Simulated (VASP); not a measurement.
# A VASP study of GdPIr (vdW-DF-cx): structure first, properties next, part 3 of 6

What structure does GdPIr take at this level, and what are its properties? The cell is invented: it takes the structure of a Materials Project entry for GdPPt (space group 187 there), with some of its atoms replaced by other elements, volume scaled by an estimate. It may not be a known or stable phase.

VASP 6.6.1, plane waves and PAW; the level of theory is named at each step.

Still holding for the runs below: The cell holds one magnetic atom, so no antiferromagnetic order fits into it. The k-mesh is coarse for a metal. Without U or exact exchange the f electrons of Gd come out too delocalised, which can shrink the cell and pin f bands at the Fermi level.

So far, moment of the cell, from the last line of the log (μB): step 3 (relaxing cell and atoms (vdW-DF-cx)) 6.98. The relaxed cell has a = 4.063, c = 3.926 Å (conventional setting).

## Step 4: Density, ELF and potential (vdW-DF-cx)

Level of this step: vdW-DF-cx, spin-polarised from a ferromagnetic start; plane waves and PAW (Ir, Gd, P); invented cell (VASP).

A single point on the relaxed cell gives a clean self-consistent state, with density, ELF and potential written out.

INCAR

```
SYSTEM = GdPIr
PREC = Accurate
ENCUT = 450
EDIFF = 1E-06
NELM = 100
ISMEAR = -1
SIGMA = 0.05
LREAL = .FALSE.
ALGO = Normal
GGA = CX
AGGAC = 0
LUSE_VDW = .TRUE.
LASPH = .TRUE.
NBANDS = 23
ISPIN = 2
MAGMOM = 0.6 7 0
LMAXMIX = 6
LORBIT = 11
LWAVE = .FALSE.
LCHARG = .TRUE.
ISIF = 2
LELF = .TRUE.
LVHAR = .TRUE.
```

POSCAR

```
GdPIr
1.0
    4.0626492480     -0.0000000029      0.0000000000
   -2.0313241289      3.5183571954      0.0000000000
    0.0000000000      0.0000000000      3.9264200280
Ir Gd P
1 1 1
Direct
    0.3333333300      0.6666666700      0.5000000000
    0.0000000000      0.0000000000      0.0000000000
    0.6666666700      0.3333333300      0.5000000000
```

KPOINTS

```
Automatic mesh
0
Gamma
8 8 7
0 0 0
```

PAW data sets: Ir, Gd and P (PBE family, release 64).

Run with:

```bash
$ mpirun -np 1 vasp_std
```

The program printed:

```text
[... set-up lines as in an earlier step ...]
 entering main loop
       N       E                     dE             d eps       ncg     rms          rms(c)
DAV:   1     0.184713592191E+03    0.18471E+03   -0.11296E+04  5215   0.590E+03
DAV:   2     0.952401646743E+01   -0.17519E+03   -0.14913E+03  5162   0.541E+02
DAV:   3    -0.174290038503E+02   -0.26953E+02   -0.26103E+02  5621   0.143E+02
DAV:   4    -0.203491724783E+02   -0.29202E+01   -0.28992E+01  7138   0.367E+01
DAV:   5    -0.205805395645E+02   -0.23137E+00   -0.23103E+00  6666   0.103E+01    0.468E+01
DAV:   6    -0.192778420750E+02    0.13027E+01   -0.18414E+01  5131   0.200E+02    0.100E+02
DAV:   7    -0.207961882629E+02   -0.15183E+01   -0.20296E+00  6346   0.185E+01    0.778E+01
DAV:   8    -0.221247477041E+02   -0.13286E+01   -0.10558E+00  5298   0.327E+01    0.402E+01
DAV:   9    -0.223456899961E+02   -0.22094E+00   -0.18352E+00  6064   0.650E+01    0.825E+00
DAV:  10    -0.222303334875E+02    0.11536E+00   -0.52094E-01  6658   0.409E+01    0.424E+00
DAV:  11    -0.222407601633E+02   -0.10427E-01   -0.11111E-01  6826   0.314E+00    0.586E+00
DAV:  12    -0.222412207067E+02   -0.46054E-03   -0.12913E-02  7120   0.122E+00    0.534E+00
DAV:  13    -0.222415767574E+02   -0.35605E-03   -0.24432E-03  6638   0.355E-01    0.389E+00
DAV:  14    -0.222421395386E+02   -0.56278E-03   -0.69300E-04  6330   0.128E+00    0.176E+00
DAV:  15    -0.222416333853E+02    0.50615E-03   -0.59191E-04  6681   0.443E-01    0.129E+00
DAV:  16    -0.222411180181E+02    0.51537E-03   -0.24592E-03  6928   0.190E+00    0.462E-01
DAV:  17    -0.222411700903E+02   -0.52072E-04   -0.55984E-04  5882   0.173E-01    0.382E-01
DAV:  18    -0.222411699265E+02    0.16382E-06   -0.35279E-05  7236   0.730E-02    0.191E-01
DAV:  19    -0.222411630019E+02    0.69246E-05   -0.29351E-05  6713   0.164E-01    0.585E-02
DAV:  20    -0.222411625853E+02    0.41666E-06   -0.17911E-05  6276   0.217E-01    0.167E-02
DAV:  21    -0.222411623589E+02    0.22639E-06   -0.17574E-06  3457   0.603E-02
   1 F= -.22241162E+02 E0= -.22233781E+02  d E =-.147622E-01  mag=     6.9761
```

Elapsed: 1.9 min, on 1 MPI rank of AMD EPYC 9R45, shared host; peak memory 0.38 GiB.

Parts of OUTCAR (step 4):

```text
  LATTYP: Found a hexagonal cell.
 ALAT       =     4.0626492480
 C/A-ratio  =     0.9664678854

The static configuration has the point symmetry D_3h.

 Found     40 irreducible k-points:

   ENCUT  =  450.0 eV  33.07 Ry    5.75 a.u.   7.03  7.03  6.79*2*pi/ulx,y,z

   NELECT =      32.0000    total number of electrons

 E-fermi :   6.4767

 spin component 1
 k-point     1 :       0.0000    0.0000    0.0000
  band No.  band energies     occupation
    ...
     14       2.5384      1.00000
     15       2.6734      1.00000
     16       4.3884      1.00000
     17       4.3884      1.00000
     18       5.1563      1.00000
     19       6.5312      0.25172
     20       7.1143      0.00000
     21       7.1143      0.00000
     22       9.8988      0.00000
     23       9.9456      0.00000

 k-point     2 :       0.1250   -0.0000    0.0000
  band No.  band energies     occupation
    ...
     15       2.7796      1.00000
     16       4.0974      1.00000
     17       4.2852      1.00000
     18       5.2749      1.00000
     19       6.3280      0.95137
     20       7.1319      0.00000
     21       7.2537      0.00000
     22       9.7892      0.00000
     23      10.0823      0.00000

 k-point     3 :       0.2500   -0.0000    0.0000
  band No.  band energies     occupation
    ...
     15       2.9920      1.00000
     16       3.4812      1.00000
     17       4.0511      1.00000
     18       5.3424      1.00000
     19       5.7417      1.00000
     20       6.9622      0.00006
     21       7.4321      0.00000
     22      10.0208      0.00000
     23      10.4102      0.00000

 k-point     4 :       0.3750   -0.0000    0.0000
  band No.  band energies     occupation
    ...
     16       3.0984      1.00000
     17       3.8308      1.00000
     18       4.1588      1.00000
     19       6.3834      0.86608
     20       6.4121      0.78447
     21       7.5965      0.00000
     22      10.3338      0.00000
     23      10.4787      0.00000

Total vdW correction in eV:      4.7302692

  Total        0.0152004      0.0152004      0.0091879      0.0000000      0.0000000      0.0000000
  in kB        0.4339287      0.4339287      0.2622905      0.0000001      0.0000000      0.0000000
  external PRESSURE =       0.3767160 kB  Pullay stress =       0.0000000 kB

  energy-cutoff  :      450.00
  volume of cell :       56.12
      direct lattice vectors                 reciprocal lattice vectors
     4.062649248 -0.000000003  0.000000000     0.246144803  0.142111744  0.000000000
    -2.031324129  3.518357195  0.000000000     0.000000000  0.284223558  0.000000000
     0.000000000  0.000000000  3.926420028     0.000000000  0.000000000  0.254684927

 POSITION                                       TOTAL-FORCE (eV/Angst)
 -----------------------------------------------------------------------------------
      0.00000      2.34557      1.96321         0.000000     -0.000000      0.000000
      0.00000      0.00000      0.00000         0.000000      0.000000      0.000000
      2.03132      1.17279      1.96321        -0.000000      0.000000      0.000000
 -----------------------------------------------------------------------------------
    total drift:                               -0.000001     -0.000002     -0.000000

  FREE ENERGIE OF THE ION-ELECTRON SYSTEM (eV)
  ---------------------------------------------------
  free  energy   TOTEN  =       -22.2411623589 eV

  energy  without entropy=      -22.2264001265  energy(sigma->0) =      -22.23378124

Total vdW correction in eV:      4.7302461

 total charge
# of ion       s       p       d       f       tot
--------------------------------------------------
    1        0.722   0.598   7.288   0.000   8.608
    2        2.027   5.607   0.518   7.045  15.197
    3        0.999   1.464   0.000   0.000   2.463
--------------------------------------------------
tot          3.748   7.670   7.806   7.045  26.269

 magnetization (x)
# of ion       s       p       d       f       tot
--------------------------------------------------
    1       -0.007   0.011  -0.000   0.000   0.004
    2       -0.003  -0.071   0.061   6.761   6.747
    3       -0.005  -0.012   0.000   0.000  -0.017
--------------------------------------------------
tot         -0.015  -0.072   0.061   6.761   6.734

[... 5 parts as in an earlier step ...]

[... 9 further parts left out ...]
```

With spin, VASP writes an ELF for each channel.

This step gave:

| Property | Result |
| --- | --- |
| SCF cycles | 21 |
| pressure | 0.03767 GPa |

Valence electrons inside each PAW sphere by angular momentum. Sphere charges, by row:

| atom | s (e) | p (e) | d (e) | f (e) | tot (e) |
| --- | --- | --- | --- | --- | --- |
| Ir1 | 0.722 | 0.598 | 7.288 | 0 | 8.608 |
| Gd2 | 2.027 | 5.607 | 0.518 | 7.045 | 15.2 |
| P3 | 0.999 | 1.464 | 0 | 0 | 2.463 |

Spin density in the ab plane at fractional z = 0.500, with atoms of Ir and P within 0.2 Å of it.

Ten even steps from '_' (-3.08 × 1e-3 e/Å³) to '@' (6.60 × 1e-3 e/Å³), each cell a mean:
```
++==--::--**%%%%++--::--==++
==--::--**%%@@@@++::::--====
--::--**%%####%%++::::--====
::--##%%++++##%%++--::::::::
==**@@##++++%%%%++--::....::
**@@@@####%%@@##==::____..--
**%%%%%%%%%%##++::..____::==
============--::::----::::--
::::::::::::..__::++--__..::
------::::..____::::____..::
======--::..__..::..__..::--
========::::::----::::::====
**====--::--==++==--::--==++
```
Columns run along a (4.1 Å), rows up along b (4.1 Å). Atoms in or near the plane, at fractional coordinates: Ir at (0.33, 0.67), P at (0.67, 0.33).

ELF of up spins in the ab plane at fractional z = 0.500, with atoms of Ir and P within 0.2 Å of it. It is the smooth field of the valence electrons, not physical close to the nuclei.

Ten even steps from '_' (0.01) to '@' (0.77), each cell a mean:
```
..::==================--::..
::--====--::..::--====--::..
======::______..--======----
====::________..--==++++++++
++==..________::++**####%%##
**==..______--++##@@%%%%@@%%
**==::..::--++##@@%%**%%@@@@
++==----==++%%@@%%==--##@@%%
++======++##@@%%==::==##@@##
========++##%%##++==**%%%%**
--::----**##@@@@@@@@%%%%++==
....::--++##@@@@@@@@##++--::
__..::==++**######**++==::..
```
Columns run along a (4.1 Å), rows up along b (4.1 Å). Atoms in or near the plane, at fractional coordinates: Ir at (0.33, 0.67), P at (0.67, 0.33).

Electrostatic potential energy in the ab plane at fractional z = 0.500, with atoms of Ir and P within 0.2 Å of it. With pseudopotentials it is smooth inside the atoms' cores, unlike the true potential.

Ten even steps from '0' (-82 eV) to '9' (2 eV), each cell a mean:
```
99999878899999
99987666899999
99865445799999
98643345899999
98543346899999
87544468886688
87656788632268
98888987200168
99999983000279
99999972002699
99999974347999
99999987789999
99999998999999
```
Columns run along a (4.1 Å; values clipped at the 3rd and 97th percentile), rows up along b (4.1 Å). Atoms in or near the plane, at fractional coordinates: Ir at (0.33, 0.67), P at (0.67, 0.33).

In this run the pressure is 0.04 GPa, small enough to go on.

(Part 3 of 6 ends here.)

[Lines on the potential files, build, host, timing and source positions are cut from VASP's logs without a mark.]

[Logs are printed without paths, hosts, clocks, repeated set-up lines and the standing remarks that a program may print on its own settings, such as how far it seeks lower states.]

[Hosts, paths, dates, database ids (printed as entryN), source tags and the programs' standing remarks are cut or masked in the printed files.]

[A measured line is paired with the nearest computed mode of its activity, which favours agreement.]

[In band tables of VASP the shares of atoms and orbitals are scaled to a sum of 1 inside the atoms' spheres.]
